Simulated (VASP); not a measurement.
A 63-atom supercell of GaP (zinc blende) holds Ga vacancy in charge state +0. It is relaxed twice with PBE, for total moments of 1 and 3 μB. The energies compared are HSE06 single points at these two geometries, with the total moment held at the same values and no further relaxation. Level of theory: HSE06 screened hybrid, VASP's PBE PAW potentials (set 64) (plane waves; VASP). Settings: PREC = Normal, LREAL = Auto, ISYM = 0, EDIFF = 1E-5, 400 eV cut-off, 1×1×1 Γ-centred mesh, Gaussian smearing of 0.050 eV, potentials Ga P.

The supercell is sampled at Γ alone, which is coarse: total energies, pressure and levels can be off, energies of defects by several tenths of an eV.

Task: Which spin state lies lower, and by how much?

Result: The state with 3 μB lies lower, by 0.17 eV.

The cell is a supercell with a defect, built from GaP (zinc blende). The cell's shape comes from a PBE relaxation.
